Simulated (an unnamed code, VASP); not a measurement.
## AgF in two plane-wave programs

Aim: how closely do two programs agree when they are given the same cell, functional and k mesh? The cell is generated by rule, not measured, and may not be a known phase. The cell is taken from a series of runs on this material, whose earlier steps may have relaxed or scaled it; both programs get it as it stands.

Program: the unnamed code. Level of theory: plane waves, with VASP 6.6.1 beside it; zone-centre phonons at LDA. Results are calculated unless marked as measured.

The structure was built from a prototype and need not be the compound's stable phase.

## 1. The structure

The structure is trigonal, space group P-3m1 (No. 164). Conventional cell: a = 4.010 Å, b = 4.010 Å, c = 4.518 Å, α = 90.00°, β = 90.00°, γ = 120.00°. Ag has 5 F at 2.24 to 2.40 Å nearest. Nearest to F lie 5 Ag at 2.24 to 2.40 Å. Farther neighbours and most contacts between anions are not listed.

Coordinates:

```cif
data_structure
_symmetry_space_group_name_H-M 'P 1'
_symmetry_Int_Tables_number 1
_cell_length_a 4.0097
_cell_length_b 4.0097
_cell_length_c 4.5177
_cell_angle_alpha 90.000
_cell_angle_beta 90.000
_cell_angle_gamma 120.000
_cell_volume 62.90
loop_
_atom_site_label
_atom_site_type_symbol
_atom_site_fract_x
_atom_site_fract_y
_atom_site_fract_z
_atom_site_occupancy
Ag1 Ag 0.33333 0.66667 0.81739 1
Ag2 Ag 0.66667 0.33333 0.18261 1
F3 F 0.33333 0.66667 0.32261 1
F4 F 0.66667 0.33333 0.67739 1
```

## 2. VASP: zone-centre phonons, LDA

Second derivatives magnify differences that forces hide, and they need a tight electronic threshold.

Lines of VASP's logs that name or quote its potential files are left out.

Input file INCAR:

```
SYSTEM = AgF
PREC = Accurate
ENCUT = 600
EDIFF = 1E-08
NELM = 120
ISMEAR = 1
SIGMA = 0.15
LREAL = .FALSE.
ALGO = Normal
GGA = CA
NBANDS = 24
LASPH = .TRUE.
LORBIT = 11
LWAVE = .FALSE.
LCHARG = .FALSE.
ISIF = 2
IBRION = 8
GGA_COMPAT = .FALSE.
KPAR = 2
```

Input file POSCAR:

```
AgF
1.0
    4.0097155802      0.0000000000      0.0000000000
   -2.0048577901      3.4725155544      0.0000000000
    0.0000000000      0.0000000000      4.5176557273
Ag F
2 2
Direct
    0.3333333333      0.6666666667      0.8173938543
    0.6666666667      0.3333333333      0.1826061457
    0.3333333333      0.6666666667      0.3226062704
    0.6666666667      0.3333333333      0.6773937296
```

Input file KPOINTS:

```
Automatic mesh
0
Gamma
12 12 8
0 0 0
```

PAW data sets: Ag and F (LDA family, release 64).

Run with:

```console
> mpirun -np 2 vasp_std
```

Numbers of over 12 decimals in the logs are rounded to 6 here.

The program printed:

```text
[banner, memory and clock lines left out]
running    2 mpi-ranks, on    1 nodes
 distrk:  each k-point on    1 cores,    2 groups
 distr:  one band on    1 cores,    1 groups

 POSCAR found type information on POSCAR AgF
 POSCAR found :  2 types and       4 ions
 LDA part: xc-table for (Slater(with rela. corr.)+CA(PZ))
 , standard interpolation
 POSCAR, INCAR and KPOINTS ok, starting setup
 FFT: planning ... GRIDC
 FFT: planning ... GRID_SOFT
 FFT: planning ... GRID
 WAVECAR not read
 entering main loop
       N       E                     dE             d eps       ncg     rms          rms(c)
DAV:   1     0.281473843211E+03    0.28147E+03   -0.21408E+04  6288   0.164E+03
DAV:   2    -0.337175500569E+01   -0.28485E+03   -0.27240E+03  7128   0.366E+02
DAV:   3    -0.167317183777E+02   -0.13360E+02   -0.13288E+02  7184   0.845E+01
DAV:   4    -0.168151282157E+02   -0.83410E-01   -0.83401E-01  6920   0.689E+00
DAV:   5    -0.168156598523E+02   -0.53164E-03   -0.53163E-03  7288   0.551E-01    0.102E+01
DAV:   6    -0.153111812381E+02    0.15045E+01   -0.57341E+00  7544   0.257E+01    0.766E+00
DAV:   7    -0.152457798886E+02    0.65401E-01   -0.64503E-01  6320   0.899E+00    0.503E+00
DAV:   8    -0.152250836379E+02    0.20696E-01   -0.29491E-01  6776   0.439E+00    0.130E+00
DAV:   9    -0.152091201859E+02    0.15963E-01   -0.40741E-02  7000   0.220E+00    0.282E-01
DAV:  10    -0.152091537596E+02   -0.33574E-04   -0.55810E-03  6464   0.614E-01    0.813E-02
DAV:  11    -0.152091958040E+02   -0.42044E-04   -0.15263E-04  6944   0.107E-01    0.718E-02
DAV:  12    -0.152091683108E+02    0.27493E-04   -0.80153E-05  6608   0.104E-01    0.124E-02
DAV:  13    -0.152091690563E+02   -0.74546E-06   -0.86560E-06  6784   0.257E-02    0.559E-03
DAV:  14    -0.152091691878E+02   -0.13155E-06   -0.23968E-07  6856   0.396E-03    0.133E-03
DAV:  15    -0.152091691839E+02    0.39258E-08   -0.10486E-07  7168   0.279E-03    0.442E-04
DAV:  16    -0.152091691825E+02    0.13679E-08   -0.64059E-09  4152   0.759E-04
   1 F= -.15209169E+02 E0= -.15209344E+02  d E =0.523779E-03
 Linear response reoptimize wavefunctions to high precision
DAV:   1    -0.152091691823E+02    0.20009E-09   -0.23312E-09  3688   0.375E-04
DAV:   2    -0.152091691823E+02   -0.16371E-10   -0.12804E-10  3312   0.894E-05
 Linear response DOF=           4
 Linear response progress:
  Degree of freedom:   1/  4
       N       E                     dE             d eps       ncg     rms          rms(c)
RMM:   1    -0.309960781289E+00   -0.30996E+00   -0.22422E-01 44724   0.319E+00
RMM:   2    -0.304461575574E+00    0.54992E-02   -0.42675E-03 42266   0.424E-01    0.985E-02
RMM:   3    -0.304262689695E+00    0.19889E-03   -0.78603E-05 44986   0.577E-02    0.576E-02
RMM:   4    -0.304116094970E+00    0.14659E-03   -0.22761E-05 45823   0.287E-02    0.394E-03
RMM:   5    -0.304122003801E+00   -0.59088E-05   -0.12864E-07 46147   0.262E-03    0.183E-03
RMM:   6    -0.304130398263E+00   -0.83945E-05   -0.10603E-07 46190   0.220E-03    0.272E-04
RMM:   7    -0.304129570148E+00    0.82811E-06    0.23062E-08 46327   0.316E-04    0.133E-04
RMM:   8    -0.304129544608E+00    0.25541E-07   -0.12606E-09 46520   0.107E-04    0.242E-05
RMM:   9    -0.304129535104E+00    0.95037E-08   -0.19333E-08 46706   0.290E-05    0.132E-05
 first order change of Fermi-energy  -0.44304E-05
 force on displaced ion       1 direction 1 :  -2.890   0.001  -0.000
 Linear response progress:
  Degree of freedom:   2/  4
       N       E                     dE             d eps       ncg     rms          rms(c)
RMM:   1    -0.315401888622E+00   -0.31540E+00   -0.23378E-01 10477   0.323E+00
RMM:   2    -0.306956776756E+00    0.84451E-02   -0.58351E-03  9328   0.489E-01    0.101E-01
RMM:   3    -0.306666335088E+00    0.29044E-03   -0.29864E-04 10098   0.108E-01    0.541E-02
RMM:   4    -0.306559380602E+00    0.10695E-03   -0.49255E-05 10282   0.432E-02    0.319E-02
RMM:   5    -0.306496079434E+00    0.63301E-04   -0.16588E-05 10337   0.217E-02    0.799E-03
RMM:   6    -0.306499840612E+00   -0.37612E-05   -0.41080E-06 10417   0.626E-03    0.270E-03
RMM:   7    -0.306511116046E+00   -0.11275E-04    0.35810E-07 10402   0.197E-03    0.106E-03
RMM:   8    -0.306521721052E+00   -0.10605E-04    0.22445E-08 10352   0.954E-04    0.216E-04
RMM:   9    -0.306523184467E+00   -0.14634E-05    0.11679E-08 10446   0.186E-04    0.102E-04
RMM:  10    -0.306523638067E+00   -0.45360E-06    0.15111E-08 10434   0.957E-05    0.203E-05
RMM:  11    -0.306523662798E+00   -0.24731E-07   -0.25998E-09 10142   0.273E-05    0.967E-06
RMM:  12    -0.306523575994E+00    0.86803E-07   -0.10641E-08 10336   0.129E-05    0.242E-06
RMM:  13    -0.306523576786E+00   -0.79144E-09   -0.24628E-08  8753   0.511E-06    0.602E-07
 first order change of Fermi-energy  -0.47974E+00
 force on displaced ion       1 direction 3 :  -0.000  -0.000  -7.825
 Linear response progress:
  Degree of freedom:   3/  4
       N       E                     dE             d eps       ncg     rms          rms(c)
RMM:   1    -0.529205433368E+00   -0.52921E+00    0.77030E-01 55133   0.453E+00
RMM:   2    -0.526259002956E+00    0.29464E-02   -0.48053E-03 42219   0.533E-01    0.109E-01
RMM:   3    -0.527049102112E+00   -0.79010E-03   -0.20793E-04 40660   0.932E-02    0.626E-02
RMM:   4    -0.527996250446E+00   -0.94715E-03   -0.84454E-05 38338   0.563E-02    0.793E-03
RMM:   5    -0.528025486316E+00   -0.29236E-04   -0.23829E-06 44387   0.102E-02    0.234E-03
RMM:   6    -0.527989022961E+00    0.36463E-04   -0.25330E-07 41654   0.281E-03    0.791E-04
RMM:   7    -0.527990762486E+00   -0.17395E-05   -0.14280E-08 46121   0.694E-04    0.185E-04
RMM:   8    -0.527990257504E+00    0.50498E-06   -0.54788E-09 46313   0.135E-04    0.545E-05
RMM:   9    -0.527990089616E+00    0.16789E-06    0.12007E-08 46485   0.518E-05    0.230E-05
RMM:  10    -0.527990062929E+00    0.26687E-07    0.48401E-09 46280   0.259E-05    0.317E-06
RMM:  11    -0.527990064037E+00   -0.11083E-08   -0.98859E-10 44374   0.687E-06    0.151E-06
 first order change of Fermi-energy   0.36430E-05
 force on displaced ion       3 direction 1 :  -2.362   0.001  -0.000
 Linear response progress:
  Degree of freedom:   4/  4
       N       E                     dE             d eps       ncg     rms          rms(c)
RMM:   1    -0.530716033358E+00   -0.53072E+00    0.83346E-01 12159   0.435E+00
RMM:   2    -0.528448610979E+00    0.22674E-02   -0.55374E-03  9445   0.549E-01    0.120E-01
RMM:   3    -0.529203349202E+00   -0.75474E-03   -0.37986E-04  9234   0.135E-01    0.584E-02
RMM:   4    -0.529805010994E+00   -0.60166E-03   -0.88227E-05  9439   0.595E-02    0.254E-02
RMM:   5    -0.530011597298E+00   -0.20659E-03   -0.94977E-06  9530   0.198E-02    0.900E-03
RMM:   6    -0.530054345188E+00   -0.42748E-04   -0.10485E-06 10307   0.716E-03    0.320E-03
RMM:   7    -0.530043669087E+00    0.10676E-04   -0.12609E-07 10291   0.275E-03    0.867E-04
RMM:   8    -0.530036947725E+00    0.67214E-05   -0.54077E-08 10137   0.867E-04    0.260E-04
RMM:   9    -0.530034706691E+00    0.22410E-05   -0.40774E-09 10178   0.260E-04    0.683E-05
RMM:  10    -0.530034095418E+00    0.61127E-06    0.52525E-10 10416   0.631E-05    0.261E-05
RMM:  11    -0.530034028398E+00    0.67021E-07   -0.44017E-09 10210   0.290E-05    0.479E-06
RMM:  12    -0.530034075342E+00   -0.46945E-07   -0.10937E-08  9748   0.110E-05    0.241E-06
RMM:  13    -0.530034078065E+00   -0.27229E-08   -0.13424E-08  8412   0.548E-06    0.532E-07
 first order change of Fermi-energy  -0.53074E+00
 force on displaced ion       3 direction 3 :   0.000   0.000  -7.163
 Linear response finished
```

Hardware: 2 MPI ranks of Intel Xeon Platinum 8488C (Sapphire Rapids), shared host.

From OUTCAR (step 2):

```text
ion  position               nearest neighbor table
   1  0.333  0.667  0.817-   3 2.24   3 2.28   4 2.40   4 2.40   4 2.40   2 2.84   2 2.84   2 2.84

  LATTYP: Found a hexagonal cell.
 ALAT       =     4.0097155802
 C/A-ratio  =     1.1266773508

 Subroutine GETGRP returns: Found 12 space group operations
 (whereof 12 operations were pure point group operations)

The static configuration has the point symmetry D_3d.

 Found    131 irreducible k-points:

   k-points           NKPTS =    131   k-points in BZ     NKDIM =    131   number of bands    NBANDS=     24

   dimension x,y,z NGX =    32 NGY =   32 NGZ =   36
   dimension x,y,z NGXF=    64 NGYF=   64 NGZF=   72

   ENCUT  =  600.0 eV  44.10 Ry    6.64 a.u.   8.01  8.01  9.02*2*pi/ulx,y,z

   NELECT =      36.0000    total number of electrons

 k-points in reciprocal lattice and weights: Automatic mesh
   0.00000000  0.00000000  0.00000000       0.001
   0.08333333  0.00000000  0.00000000       0.005
   0.16666667  0.00000000  0.00000000       0.005
   0.25000000  0.00000000  0.00000000       0.005
   0.33333333  0.00000000  0.00000000       0.005
   0.41666667  0.00000000  0.00000000       0.005
   0.50000000  0.00000000  0.00000000       0.003
   0.08333333  0.08333333  0.00000000       0.005
   0.16666667  0.08333333  0.00000000       0.010
[...]
0.33333333  0.25000000  0.50000000       0.010
   0.33333333  0.33333333  0.50000000       0.002

 average (electrostatic) potential at core
       1 -74.3539       2 -74.3539       3 -75.8497       4 -75.8497

  Total       -0.0752485     -0.0752485     -0.0435611      0.0000000      0.0000000     -0.0000000
  in kB       -1.9166267     -1.9166267     -1.1095297      0.0000000      0.0000000     -0.0000000
  external PRESSURE =      -1.6475944 kB  Pullay stress =       0.0000000 kB

  energy-cutoff  :      600.00
  volume of cell :       62.90
      direct lattice vectors                 reciprocal lattice vectors
     4.009715580  0.000000000  0.000000000     0.249394248  0.143987836  0.000000000
    -2.004857790  3.472515554  0.000000000     0.000000000  0.287975672  0.000000000
     0.000000000  0.000000000  4.517655727     0.000000000  0.000000000  0.221353742

 POSITION                                       TOTAL-FORCE (eV/Angst)
 -----------------------------------------------------------------------------------
     -0.00000      2.31501      3.69270        -0.000000     -0.000000     -0.006225
      2.00486      1.15751      0.82495        -0.000000      0.000000      0.006225
     -0.00000      2.31501      1.45742         0.000000     -0.000000     -0.012411
      2.00486      1.15751      3.06023        -0.000000      0.000000      0.012411
 -----------------------------------------------------------------------------------
    total drift:                               -0.000000      0.000000     -0.000000

 Eigenvectors and eigenvalues of the dynamical matrix
 ----------------------------------------------------

   1 f  =   10.892247 THz    68.438004 2PiTHz  363.326240 cm-1    45.046692 meV
             X         Y         Z           dx          dy          dz
     -0.000000  2.315010  3.692704     0.000000    0.000000    0.244470
      2.004858  1.157505  0.824952    -0.000000   -0.000000   -0.244470
     -0.000000  2.315010  1.457424     0.000000    0.000000   -0.663502
      2.004858  1.157505  3.060232    -0.000000   -0.000000    0.663502

   2 f  =    9.628353 THz    60.496725 2PiTHz  321.167279 cm-1    39.819650 meV
             X         Y         Z           dx          dy          dz
     -0.000000  2.315010  3.692704     0.000000   -0.000000    0.273529
      2.004858  1.157505  0.824952    -0.000000    0.000000    0.273529
     -0.000000  2.315010  1.457424     0.000000   -0.000000   -0.652060
      2.004858  1.157505  3.060232    -0.000000    0.000000   -0.652060

   3 f  =    6.711712 THz    42.170928 2PiTHz  223.878600 cm-1    27.757396 meV
             X         Y         Z           dx          dy          dz
     -0.000000  2.315010  3.692704    -0.225130    0.000004    0.000000
      2.004858  1.157505  0.824952     0.225130   -0.000004   -0.000000
     -0.000000  2.315010  1.457424    -0.670311    0.000013    0.000000
      2.004858  1.157505  3.060232     0.670311   -0.000013   -0.000000

   4 f  =    6.711712 THz    42.170928 2PiTHz  223.878600 cm-1    27.757396 meV
             X         Y         Z           dx          dy          dz
     -0.000000  2.315010  3.692704    -0.000004   -0.225130    0.000000
      2.004858  1.157505  0.824952     0.000004    0.225130    0.000000
     -0.000000  2.315010  1.457424    -0.000013   -0.670311    0.000000
      2.004858  1.157505  3.060232     0.000013    0.670311    0.000000

   5 f  =    4.823116 THz    30.304530 2PiTHz  160.881824 cm-1    19.946795 meV
             X         Y         Z           dx          dy          dz
     -0.000000  2.315010  3.692704     0.275588    0.000006   -0.000000
      2.004858  1.157505  0.824952     0.275588    0.000006    0.000000
     -0.000000  2.315010  1.457424    -0.651192   -0.000013   -0.000000
      2.004858  1.157505  3.060232    -0.651192   -0.000013    0.000000

   6 f  =    4.823116 THz    30.304530 2PiTHz  160.881824 cm-1    19.946795 meV
             X         Y         Z           dx          dy          dz
     -0.000000  2.315010  3.692704     0.000006   -0.275588    0.000000
      2.004858  1.157505  0.824952     0.000006   -0.275588    0.000000
     -0.000000  2.315010  1.457424    -0.000013    0.651192    0.000000
      2.004858  1.157505  3.060232    -0.000013    0.651192    0.000000

   7 f  =    2.900115 THz    18.221958 2PiTHz   96.737412 cm-1    11.993905 meV
             X         Y         Z           dx          dy          dz
     -0.000000  2.315010  3.692704    -0.000000    0.000000   -0.663502
      2.004858  1.157505  0.824952     0.000000   -0.000000    0.663502
     -0.000000  2.315010  1.457424     0.000000   -0.000000   -0.244470
      2.004858  1.157505  3.060232     0.000000   -0.000000    0.244470

   8 f  =    2.358328 THz    14.817813 2PiTHz   78.665358 cm-1     9.753257 meV
             X         Y         Z           dx          dy          dz
     -0.000000  2.315010  3.692704    -0.670311   -0.000032    0.000000
      2.004858  1.157505  0.824952     0.670311    0.000032   -0.000000
     -0.000000  2.315010  1.457424     0.225130    0.000011    0.000000
      2.004858  1.157505  3.060232    -0.225130   -0.000011   -0.000000

   9 f  =    2.358328 THz    14.817813 2PiTHz   78.665358 cm-1     9.753257 meV
             X         Y         Z           dx          dy          dz
     -0.000000  2.315010  3.692704     0.000032   -0.670311   -0.000000
      2.004858  1.157505  0.824952    -0.000032    0.670311   -0.000000
     -0.000000  2.315010  1.457424    -0.000011    0.225130   -0.000000
      2.004858  1.157505  3.060232     0.000011   -0.225130   -0.000000

  10 f/i=    0.001512 THz     0.009498 2PiTHz    0.050423 cm-1     0.006252 meV
             X         Y         Z           dx          dy          dz
     -0.000000  2.315010  3.692704     0.000000   -0.000000   -0.652060
      2.004858  1.157505  0.824952     0.000000   -0.000000   -0.652060
     -0.000000  2.315010  1.457424     0.000000   -0.000000   -0.273529
      2.004858  1.157505  3.060232     0.000000   -0.000000   -0.273529

  11 f/i=    0.014479 THz     0.090975 2PiTHz    0.482973 cm-1     0.059881 meV
             X         Y         Z           dx          dy          dz
     -0.000000  2.315010  3.692704    -0.650968   -0.017081   -0.000000
      2.004858  1.157505  0.824952    -0.650968   -0.017081   -0.000000
     -0.000000  2.315010  1.457424    -0.275493   -0.007229   -0.000000
      2.004858  1.157505  3.060232    -0.275493   -0.007229   -0.000000

  12 f/i=    0.014479 THz     0.090975 2PiTHz    0.482973 cm-1     0.059881 meV
             X         Y         Z           dx          dy          dz
     -0.000000  2.315010  3.692704     0.017081   -0.650968    0.000000
      2.004858  1.157505  0.824952     0.017081   -0.650968    0.000000
     -0.000000  2.315010  1.457424     0.007229   -0.275493    0.000000
      2.004858  1.157505  3.060232     0.007229   -0.275493    0.000000

 ELASTIC MODULI CONTR FROM IONIC RELAXATION (kBar)
 Direction    XX          YY          ZZ          XY          YZ          ZX
 --------------------------------------------------------------------------------
 XX        -364.7109    228.8789   -155.9221     -0.0000    -22.5436      0.0000
 YY         228.8789   -364.7109   -155.9221      0.0000     22.5436     -0.0000
 ZZ        -155.9221   -155.9221   -455.9664      0.0000     -0.0000     -0.0000
 XY          -0.0000      0.0000      0.0000   -296.7949     -0.0000     -8.0163
 YZ         -22.5436     22.5436     -0.0000     -0.0000    -15.4435      0.0000
 ZX           0.0000     -0.0000     -0.0000     -8.0163      0.0000    -13.5674
 --------------------------------------------------------------------------------
```

Energies printed during the response cycles are not total energies of the cell.

[end of part 1 of 2]

[Lines on the potential files, build, host, timing and source positions are cut from VASP's logs without a mark.]

[Logs are printed without paths, hosts, clocks, repeated set-up lines and the standing remarks that a program may print on its own settings, such as how far it seeks lower states.]

[Hosts, paths, dates, database ids (printed as entryN), source tags and the programs' standing remarks are cut or masked in the printed files.]
